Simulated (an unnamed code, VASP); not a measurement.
# Cross-check of HfTe2 between VASP and the unnamed code, part 2 of 2

Aim: how closely do two programs agree when they are given the same cell, functional and k mesh? The cell is taken from a series of runs on this material, whose earlier steps may have relaxed, scaled, displaced or heated it; both programs get it as it stands.

VASP 6.6.1 and the unnamed code.

So far: The structure; the unnamed code: zone-centre phonons, PBEsol.

## (3) VASP: zone-centre phonons, PBEsol

Level of this step: PBEsol; plane waves and PAW (Hf_pv, Te) (VASP).

The same cell, functional, mesh and smearing now go to VASP, with its own data sets.

Lines of VASP's logs that name or quote its potential files are left out.

File INCAR:

```
SYSTEM = HfTe2
PREC = Accurate
ENCUT = 500
EDIFF = 1E-08
NELM = 120
ISMEAR = 1
SIGMA = 0.2
LREAL = .FALSE.
ALGO = Normal
GGA = PS
NBANDS = 17
LASPH = .TRUE.
LORBIT = 11
LWAVE = .FALSE.
LCHARG = .FALSE.
ISIF = 2
IBRION = 8
GGA_COMPAT = .FALSE.
NELMDL = -8
KPAR = 2
```

File POSCAR:

```
HfTe2
1.0
    3.9190872172      0.0000000000      0.0000000000
   -1.9595436086      3.3604248414      0.0000000000
    0.0000000000      0.0000000000     30.4240000000
Hf Te
1 2
Direct
    0.0000000000      0.0000000000      0.3286878780
    0.3342977904      0.6685955809      0.3869396943
    0.6657022096      0.3314044191      0.2704360617
```

File KPOINTS:

```
Automatic mesh
0
Gamma
12 12 1
0 0 0
```

Potentials, in the order of the species: Hf_pv and Te (PBE family, release 64).

Run with:

```sh
> mpirun -np 2 vasp_std
```

Numbers of over 12 decimals in the logs are rounded to 6 here.

Output:

```text
[banner, memory and clock lines left out]
running    2 mpi-ranks, on    1 nodes
 distrk:  each k-point on    1 cores,    2 groups
 distr:  one band on    1 cores,    1 groups

 POSCAR found type information on POSCAR HfTe
 POSCAR found :  2 types and       3 ions
|                                                                             |
|               ----> ADVICE to this user running VASP <----                  |
|                                                                             |
|     You enforced a specific xc type in the INCAR file but a different       |
|     [... a line on the potential file left out ...]
|     I HOPE YOU KNOW WHAT YOU ARE DOING!                                     |
|                                                                             |

 LDA part: xc-table for (Slater+PW92), standard interpolation
 POSCAR, INCAR and KPOINTS ok, starting setup
 FFT: planning ... GRIDC
 FFT: planning ... GRID_SOFT
 FFT: planning ... GRID
 WAVECAR not read
 entering main loop
       N       E                     dE             d eps       ncg     rms          rms(c)
DAV:   1     0.925285259675E+02    0.92529E+02   -0.84702E+03  1838   0.859E+02
DAV:   2    -0.113906882745E+02   -0.10392E+03   -0.10171E+03  1910   0.150E+02
DAV:   3    -0.205632274909E+02   -0.91725E+01   -0.91397E+01  2142   0.440E+01
DAV:   4    -0.208032195781E+02   -0.23999E+00   -0.23969E+00  2393   0.786E+00
DAV:   5    -0.208059810434E+02   -0.27615E-02   -0.27609E-02  2296   0.887E-01
DAV:   6    -0.208060615307E+02   -0.80487E-04   -0.80484E-04  2417   0.107E-01
DAV:   7    -0.208060629181E+02   -0.13874E-05   -0.13876E-05  2299   0.155E-02
DAV:   8    -0.208060629564E+02   -0.38232E-07   -0.38402E-07  2435   0.199E-03    0.445E+01
DAV:   9    -0.199974347938E+02    0.80863E+00   -0.26639E+00  1616   0.703E+00    0.311E+01
DAV:  10    -0.199313863485E+02    0.66048E-01   -0.15553E+00  1870   0.629E+00    0.901E+00
DAV:  11    -0.198670942192E+02    0.64292E-01   -0.28522E-01  1799   0.254E+00    0.806E-01
DAV:  12    -0.198650563709E+02    0.20378E-02   -0.29049E-02  2099   0.844E-01    0.865E-01
DAV:  13    -0.198644181631E+02    0.63821E-03   -0.56970E-03  2026   0.371E-01    0.315E-01
DAV:  14    -0.198644900542E+02   -0.71891E-04   -0.55618E-04  1872   0.117E-01    0.183E-01
[...]
DAV:  23    -0.198651605281E+02   -0.78546E-05   -0.16875E-07  1765   0.961E-04    0.812E-04
DAV:  24    -0.198651644300E+02   -0.39019E-05   -0.89779E-08  1797   0.621E-04    0.379E-04
DAV:  25    -0.198651669037E+02   -0.24737E-05   -0.36755E-08  1750   0.515E-04    0.365E-04
DAV:  26    -0.198651676293E+02   -0.72563E-06   -0.14392E-08  1532   0.260E-04    0.419E-04
DAV:  27    -0.198651680013E+02   -0.37203E-06   -0.29159E-09  1475   0.157E-04    0.169E-04
DAV:  28    -0.198651680324E+02   -0.31114E-07    0.52444E-10  1715   0.444E-05    0.943E-05
DAV:  29    -0.198651680625E+02   -0.30033E-07    0.54787E-10  1303   0.355E-05    0.437E-05
DAV:  30    -0.198651680703E+02   -0.78053E-08    0.65458E-10  1266   0.167E-05
   1 F= -.19865168E+02 E0= -.19864207E+02  d E =-.288369E-02
 Linear response reoptimize wavefunctions to high precision
DAV:   1    -0.198651680731E+02   -0.28767E-08    0.67156E-10  1334   0.107E-05
DAV:   2    -0.198651680732E+02   -0.37289E-10    0.67799E-10   929   0.429E-06
 Linear response DOF=           6
 Linear response progress:
  Degree of freedom:   1/  6
       N       E                     dE             d eps       ncg     rms          rms(c)
RMM:   1    -0.215441648727E+00   -0.21544E+00    0.47899E+00  1596   0.132E+01
RMM:   2    -0.224480309687E+00   -0.90387E-02   -0.39972E-02  2249   0.126E+00    0.430E-01
RMM:   3    -0.224102245112E+00    0.37806E-03   -0.22498E-03  3120   0.230E-01    0.133E-01
RMM:   4    -0.223809604314E+00    0.29264E-03   -0.20032E-04  3167   0.684E-02    0.113E-01
RMM:   5    -0.223476967100E+00    0.33264E-03   -0.44934E-05  2935   0.417E-02    0.102E-02
RMM:   6    -0.223443354527E+00    0.33613E-04   -0.53807E-06  3405   0.128E-02    0.245E-03
RMM:   7    -0.223450280503E+00   -0.69260E-05   -0.95068E-07  3096   0.420E-03    0.395E-03
RMM:   8    -0.223449901089E+00    0.37941E-06    0.15661E-06  3386   0.142E-03    0.213E-03
RMM:   9    -0.223449109586E+00    0.79150E-06    0.10373E-06  3328   0.591E-04    0.734E-04
RMM:  10    -0.223448936815E+00    0.17277E-06    0.70941E-07  3466   0.242E-04    0.387E-04
RMM:  11    -0.223448922790E+00    0.14025E-07    0.53511E-07  3523   0.112E-04    0.291E-04
RMM:  12    -0.223448881016E+00    0.41774E-07    0.38770E-07  3522   0.622E-05    0.263E-04
RMM:  13    -0.223448661302E+00    0.21971E-06    0.20949E-07  3308   0.473E-05    0.207E-04
RMM:  14    -0.223448708937E+00   -0.47635E-07    0.15108E-07  3348   0.306E-05    0.566E-05
RMM:  15    -0.223448731819E+00   -0.22881E-07    0.65196E-08  3483   0.179E-05    0.166E-05
RMM:  16    -0.223448739073E+00   -0.72546E-08    0.49977E-08  2978   0.122E-05    0.252E-06
 first order change of Fermi-energy   0.12087E-02
 force on displaced ion       1 direction 1 :  -3.923   0.000   0.000
 Linear response progress:
  Degree of freedom:   2/  6
       N       E                     dE             d eps       ncg     rms          rms(c)
RMM:   1    -0.215117302335E+00   -0.21512E+00    0.47987E+00  1587   0.132E+01
[...]
RMM:   4    -0.267456517096E+00    0.32661E-03   -0.30610E-04  3299   0.856E-02    0.151E-01
RMM:   5    -0.267064433863E+00    0.39208E-03   -0.10413E-04  2982   0.547E-02    0.244E-02
RMM:   6    -0.267020650942E+00    0.43783E-04   -0.21257E-05  3343   0.208E-02    0.909E-03
RMM:   7    -0.267030955164E+00   -0.10304E-04   -0.82192E-06  3318   0.799E-03    0.621E-03
RMM:   8    -0.267046808307E+00   -0.15853E-04    0.98318E-06  3272   0.602E-03    0.217E-03
RMM:   9    -0.267045906116E+00    0.90219E-06    0.90777E-06  3189   0.287E-03    0.107E-03
RMM:  10    -0.267044832678E+00    0.10734E-05    0.81071E-06  3190   0.184E-03    0.440E-04
RMM:  11    -0.267044752808E+00    0.79870E-07    0.44836E-06  3237   0.106E-03    0.395E-04
RMM:  12    -0.267044462606E+00    0.29020E-06    0.34459E-06  3111   0.697E-04    0.292E-04
RMM:  13    -0.267043999651E+00    0.46296E-06    0.26352E-06  3086   0.492E-04    0.210E-04
RMM:  14    -0.267044129660E+00   -0.13001E-06    0.15509E-06  3110   0.277E-04    0.109E-04
RMM:  15    -0.267044021047E+00    0.10861E-06    0.92703E-07  3051   0.190E-04    0.144E-04
RMM:  16    -0.267043967042E+00    0.54004E-07    0.69727E-07  3103   0.163E-04    0.572E-05
RMM:  17    -0.267043927033E+00    0.40009E-07    0.40842E-07  3234   0.901E-05    0.112E-04
RMM:  18    -0.267043921394E+00    0.56392E-08    0.27502E-07  3124   0.730E-05    0.384E-05
RMM:  19    -0.267043938526E+00   -0.17132E-07    0.17159E-07  3196   0.482E-05    0.310E-05
RMM:  20    -0.267043925042E+00    0.13484E-07    0.10416E-07  3296   0.302E-05    0.109E-05
RMM:  21    -0.267043918372E+00    0.66693E-08    0.65194E-08  3171   0.217E-05    0.403E-06
 first order change of Fermi-energy  -0.27088E-03
 force on displaced ion       1 direction 3 :   0.000  -0.151 -12.573
 Linear response progress:
  Degree of freedom:   4/  6
       N       E                     dE             d eps       ncg     rms          rms(c)
RMM:   1    -0.429096129540E-01   -0.42910E-01    0.47302E-02  6155   0.103E+00
RMM:   2    -0.436441756109E-01   -0.73456E-03   -0.22985E-03  4760   0.249E-01    0.279E-01
RMM:   3    -0.437456610456E-01   -0.10149E-03   -0.28355E-04  4456   0.911E-02    0.174E-01
RMM:   4    -0.439358123317E-01   -0.19015E-03   -0.88254E-05  4398   0.517E-02    0.127E-02
RMM:   5    -0.439243573596E-01    0.11455E-04   -0.55061E-06  4673   0.134E-02    0.688E-03
RMM:   6    -0.439105381313E-01    0.13819E-04   -0.90200E-07  4616   0.536E-03    0.271E-03
RMM:   7    -0.439096948937E-01    0.84324E-06   -0.83055E-08  4943   0.156E-03    0.202E-03
RMM:   8    -0.439084050118E-01    0.12899E-05   -0.12198E-09  4718   0.545E-04    0.635E-04
RMM:   9    -0.439087081007E-01   -0.30309E-06   -0.30263E-08  4891   0.194E-04    0.331E-04
RMM:  10    -0.439087213036E-01   -0.13203E-07   -0.12524E-09  4913   0.734E-05    0.748E-05
RMM:  11    -0.439087071775E-01    0.14126E-07    0.10722E-08  4980   0.253E-05    0.297E-05
RMM:  12    -0.439086791283E-01    0.28049E-07    0.34472E-09  4687   0.122E-05    0.300E-06
RMM:  13    -0.439086767844E-01    0.23438E-08   -0.11949E-09  5022   0.583E-06    0.114E-06
 first order change of Fermi-energy  -0.65088E-03
 force on displaced ion       2 direction 1 :  -3.378   0.004  -0.000
 Linear response progress:
  Degree of freedom:   5/  6
       N       E                     dE             d eps       ncg     rms          rms(c)
RMM:   1    -0.427472838071E-01   -0.42747E-01    0.46072E-02  3566   0.102E+00
RMM:   2    -0.434336187923E-01   -0.68633E-03   -0.22678E-03  2753   0.247E-01    0.276E-01
RMM:   3    -0.435326862768E-01   -0.99067E-04   -0.27229E-04  2563   0.898E-02    0.173E-01
RMM:   4    -0.437226884011E-01   -0.19000E-03   -0.87523E-05  2549   0.517E-02    0.124E-02
RMM:   5    -0.437098665684E-01    0.12822E-04   -0.54440E-06  2691   0.134E-02    0.709E-03
RMM:   6    -0.436968643780E-01    0.13002E-04   -0.91455E-07  2699   0.534E-03    0.303E-03
RMM:   7    -0.436959052181E-01    0.95916E-06   -0.69383E-08  2840   0.149E-03    0.217E-03
RMM:   8    -0.436946202856E-01    0.12849E-05   -0.74249E-09  2786   0.559E-04    0.633E-04
RMM:   9    -0.436947511012E-01   -0.13082E-06   -0.28547E-08  2830   0.182E-04    0.298E-04
RMM:  10    -0.436948707977E-01   -0.11970E-06    0.15303E-09  2792   0.833E-05    0.782E-05
RMM:  11    -0.436948337919E-01    0.37006E-07    0.21773E-08  2866   0.281E-05    0.162E-05
RMM:  12    -0.436948085711E-01    0.25221E-07    0.21169E-09  2761   0.130E-05    0.508E-06
RMM:  13    -0.436948089861E-01   -0.41499E-09   -0.40115E-09  2657   0.844E-06    0.567E-06
 first order change of Fermi-energy  -0.18921E-01
 force on displaced ion       2 direction 2 :  -0.000  -3.353  -0.080
 Linear response progress:
  Degree of freedom:   6/  6
       N       E                     dE             d eps       ncg     rms          rms(c)
RMM:   1    -0.781991627097E-01   -0.78199E-01    0.66827E-02  3574   0.108E+00
RMM:   2    -0.781828061879E-01    0.16357E-04   -0.24358E-03  2789   0.254E-01    0.439E-01
RMM:   3    -0.780931990405E-01    0.89607E-04   -0.40986E-04  2556   0.101E-01    0.248E-01
RMM:   4    -0.781271276080E-01   -0.33929E-04   -0.82515E-05  2562   0.456E-02    0.584E-02
RMM:   5    -0.781291318570E-01   -0.20042E-05   -0.15022E-05  2526   0.200E-02    0.132E-02
RMM:   6    -0.781159654889E-01    0.13166E-04   -0.15678E-06  2636   0.706E-03    0.740E-03
RMM:   7    -0.781097413960E-01    0.62241E-05   -0.34633E-07  2759   0.318E-03    0.298E-03
RMM:   8    -0.781149832766E-01   -0.52419E-05   -0.16698E-07  2642   0.162E-03    0.256E-03
RMM:   9    -0.781158713254E-01   -0.88805E-06   -0.32147E-08  2774   0.584E-04    0.639E-04
RMM:  10    -0.781154686663E-01    0.40266E-06    0.30360E-09  2708   0.330E-04    0.567E-04
RMM:  11    -0.781164057716E-01   -0.93711E-06   -0.14976E-08  2746   0.277E-04    0.241E-04
RMM:  12    -0.781165742781E-01   -0.16851E-06   -0.17114E-09  2718   0.843E-05    0.153E-04
RMM:  13    -0.781172962469E-01   -0.72197E-06   -0.19386E-08  2835   0.250E-04    0.247E-04
RMM:  14    -0.781173245912E-01   -0.28344E-07   -0.16595E-09  2813   0.526E-05    0.146E-04
RMM:  15    -0.781173866356E-01   -0.62044E-07   -0.29622E-09  2852   0.730E-05    0.225E-05
RMM:  16    -0.781174041163E-01   -0.17481E-07    0.89178E-09  2774   0.222E-05    0.450E-05
RMM:  17    -0.781173943497E-01    0.97667E-08    0.24538E-09  2747   0.324E-05    0.115E-05
 first order change of Fermi-energy   0.12992E+00
 force on displaced ion       2 direction 3 :   0.000  -0.070  -7.820
 Linear response finished
```

Hardware: 2 MPI ranks of Intel Xeon 6975P-C (Granite Rapids), shared host.

OUTCAR, selected parts (step 3):

```text
ion  position               nearest neighbor table
   1  0.000  0.000  0.329-   3 2.86   2 2.86   3 2.87   2 2.87   3 2.87   2 2.87
   2  0.334  0.669  0.387-   1 2.86   1 2.87   1 2.87
   3  0.666  0.331  0.270-   1 2.86   1 2.87   1 2.87

  LATTYP: Found a base centered orthorhombic cell.
 ALAT       =     3.9190872172
 B/A-ratio  =     1.7149017897
 C/A-ratio  =     7.7630321332

 Subroutine GETGRP returns: Found  4 space group operations
 (whereof  2 operations were pure point group operations)

The static configuration has the point symmetry C_1h.
 The point group associated with its full space group is C_2h.

 Found     43 irreducible k-points:

   k-points           NKPTS =     43   k-points in BZ     NKDIM =     43   number of bands    NBANDS=     17

   dimension x,y,z NGX =    30 NGY =   28 NGZ =  224
   dimension x,y,z NGXF=    60 NGYF=   56 NGZF=  448

   ENCUT  =  500.0 eV  36.75 Ry    6.06 a.u.   7.15  7.09 55.47*2*pi/ulx,y,z

   NELECT =      22.0000    total number of electrons

 k-points in reciprocal lattice and weights: Automatic mesh
   0.00000000  0.00000000  0.00000000       0.007
   0.08333333 -0.00000000  0.00000000       0.028
   0.16666667 -0.00000000  0.00000000       0.028
   0.25000000 -0.00000000  0.00000000       0.028
   0.33333333 -0.00000000  0.00000000       0.028
   0.41666667  0.00000000  0.00000000       0.028
   0.50000000 -0.00000000  0.00000000       0.014
   0.00000000  0.08333333  0.00000000       0.014
   0.08333333  0.08333333  0.00000000       0.028
[...]
0.16666667  0.41666667  0.00000000       0.014
   0.00000000  0.50000000  0.00000000       0.007

 average (electrostatic) potential at core
       1 -45.4199       2 -96.2434       3 -96.2434

  Total       -0.4265692     -0.1168575     -0.0495471      0.0000000      0.0008256      0.0000000
  in kB       -1.7057080     -0.4672740     -0.1981222      0.0000000      0.0033013      0.0000000
  external PRESSURE =      -0.7903681 kB  Pullay stress =       0.0000000 kB

  energy-cutoff  :      500.00
  volume of cell :      400.68
      direct lattice vectors                 reciprocal lattice vectors
     3.919087217  0.000000000  0.000000000     0.255161456  0.148790711  0.000000000
    -1.959543609  3.360424841  0.000000000     0.000000000  0.297581421  0.000000000
     0.000000000  0.000000000 30.424000000     0.000000000  0.000000000  0.032868788

 POSITION                                       TOTAL-FORCE (eV/Angst)
 -----------------------------------------------------------------------------------
      0.00000      0.00000     10.00000         0.000000      0.000000      0.000000
     -0.00000      2.24677     11.77225         0.000000      0.000158     -0.011904
      1.95954      1.11366      8.22775        -0.000000     -0.000158      0.011904
 -----------------------------------------------------------------------------------
    total drift:                                0.000001     -0.000000      0.000013

 Eigenvectors and eigenvalues of the dynamical matrix
 ----------------------------------------------------

   1 f  =    5.409952 THz    33.991730 2PiTHz  180.456570 cm-1    22.373753 meV
             X         Y         Z           dx          dy          dz
      0.000000  0.000000 10.000000    -0.000000    0.013410    0.766930
     -0.000000  2.246765 11.772253    -0.000000   -0.008282   -0.453597
      1.959544  1.113660  8.227747     0.000000   -0.008282   -0.453597

   2 f  =    4.232578 THz    26.594074 2PiTHz  141.183616 cm-1    17.504530 meV
             X         Y         Z           dx          dy          dz
      0.000000  0.000000 10.000000    -0.000000    0.000000    0.000000
     -0.000000  2.246765 11.772253    -0.000000   -0.010593   -0.707027
      1.959544  1.113660  8.227747     0.000000    0.010593    0.707027

   3 f  =    3.030512 THz    19.041269 2PiTHz  101.087004 cm-1    12.533185 meV
             X         Y         Z           dx          dy          dz
      0.000000  0.000000 10.000000     0.000000   -0.000000   -0.000000
     -0.000000  2.246765 11.772253    -0.707107    0.000000   -0.000000
      1.959544  1.113660  8.227747     0.707107   -0.000000   -0.000000

   4 f  =    3.027750 THz    19.023912 2PiTHz  100.994855 cm-1    12.521760 meV
             X         Y         Z           dx          dy          dz
      0.000000  0.000000 10.000000    -0.000000   -0.000000   -0.000000
     -0.000000  2.246765 11.772253     0.000000    0.707027   -0.010593
      1.959544  1.113660  8.227747    -0.000000   -0.707027    0.010593

   5 f  =    3.020987 THz    18.981420 2PiTHz  100.769272 cm-1    12.493792 meV
             X         Y         Z           dx          dy          dz
      0.000000  0.000000 10.000000    -0.767186   -0.000000   -0.000000
     -0.000000  2.246765 11.772253     0.453556   -0.000000    0.000000
      1.959544  1.113660  8.227747     0.453556    0.000000   -0.000000

   6 f  =    2.982745 THz    18.741139 2PiTHz   99.493660 cm-1    12.335636 meV
             X         Y         Z           dx          dy          dz
      0.000000  0.000000 10.000000     0.000000   -0.766156    0.013744
     -0.000000  2.246765 11.772253    -0.000000    0.454251   -0.008000
      1.959544  1.113660  8.227747    -0.000000    0.454251   -0.008000

   7 f/i=    0.000143 THz     0.000897 2PiTHz    0.004764 cm-1     0.000591 meV
             X         Y         Z           dx          dy          dz
      0.000000  0.000000 10.000000     0.000000    0.080721   -0.636452
     -0.000000  2.246765 11.772253     0.000000    0.068225   -0.538100
      1.959544  1.113660  8.227747     0.000000    0.068225   -0.538100

   8 f/i=    0.000417 THz     0.002620 2PiTHz    0.013907 cm-1     0.001724 meV
             X         Y         Z           dx          dy          dz
      0.000000  0.000000 10.000000     0.641425   -0.000000    0.000000
     -0.000000  2.246765 11.772253     0.542483   -0.000000    0.000000
      1.959544  1.113660  8.227747     0.542483   -0.000000    0.000000

   9 f/i=    0.004369 THz     0.027450 2PiTHz    0.145729 cm-1     0.018068 meV
             X         Y         Z           dx          dy          dz
      0.000000  0.000000 10.000000     0.000000    0.637424    0.080983
     -0.000000  2.246765 11.772253     0.000000    0.537524    0.068070
      1.959544  1.113660  8.227747     0.000000    0.537524    0.068070

 ELASTIC MODULI CONTR FROM IONIC RELAXATION (kBar)
 Direction    XX          YY          ZZ          XY          YZ          ZX
 --------------------------------------------------------------------------------
 XX         -82.6598    -48.7663   -124.8603     -0.0000     44.2535      0.0000
 YY         -48.7663    -79.8750   -122.1693     -0.0000    -46.3229      0.0000
 ZZ        -124.8603   -122.1693   -234.6454     -0.0000     -1.9017      0.0000
 XY          -0.0000     -0.0000     -0.0000    -18.7908     -0.0000     45.2071
 YZ          44.2535    -46.3229     -1.9017     -0.0000   -126.3487      0.0000
 ZX           0.0000      0.0000      0.0000     45.2071      0.0000   -108.7595
 --------------------------------------------------------------------------------
```

Energies printed during the response cycles are not total energies of the cell. Harder data sets than Hf_pv exist (the GW ones), and pressures, volumes and forces can shift noticeably with them.

## (4) Comparison

Known differences besides the potentials themselves: the unnamed code cuts the interaction across the vacuum, VASP repeats the sheet without a dipole correction; the data sets hold 58 valence electrons in the unnamed code (on its PAW soft_1 files) and 22 in VASP; the cutoff is 420 eV in the unnamed code and 500 eV in VASP; the unnamed code makes its cores anew for this functional, VASP keeps those of its PBE data sets. Total energies have different zeros and are not compared.

The two programs side by side:

```csv
quantity,unnamed code,VASP,difference
optical mode 1 (cm⁻¹),100.0,99.5,+0.51 %
optical mode 2 (cm⁻¹),101.1,100.8,+0.33 %
optical mode 3 (cm⁻¹),101.2,101.0,+0.21 %
optical mode 4 (cm⁻¹),101.4,101.1,+0.29 %
optical mode 5 (cm⁻¹),141.0,141.2,-0.12 %
optical mode 6 (cm⁻¹),180.8,180.5,+0.16 %
```

Modes are paired by rising frequency, not by their patterns, so a pair may set unlike modes beside each other; they are those without the splitting of longitudinal modes. Where the cell holds vacuum, a pressure given here is an average over it and none of the material.

## (5) Summary of results

| Quantity | Value |
| --- | --- |
| r.m.s. difference of the optical zone-centre modes, each program's sorted by frequency (zone-centre phonons, PBEsol) | 0.32 cm⁻¹ |
| difference in optical mode 1 (zone-centre phonons, PBEsol) | +0.5 % |

**Reading.** The r.m.s. difference of the optical zone-centre modes, each program's sorted by frequency is 0.32 cm⁻¹ (zone-centre phonons, PBEsol). The data sets hold unlike numbers of valence electrons (58 in the unnamed code and 22 in VASP), so part of the differences may come from the potentials. Among the rows given in per cent, the largest difference of the zone-centre phonons, PBEsol pair is in optical mode 1, +0.5 %. How closely two codes agree says nothing of how well the functional describes the real material.

[Lines on the potential files, build, host, timing and source positions are cut from VASP's logs without a mark.]

[Logs are printed without paths, hosts, clocks, repeated set-up lines and the standing remarks that a program may print on its own settings, such as how far it seeks lower states.]

[Hosts, paths, dates, database ids (printed as entryN), source tags and the programs' standing remarks are cut or masked in the printed files.]

[VASP runs that did not converge can be left out without a line of their own.]
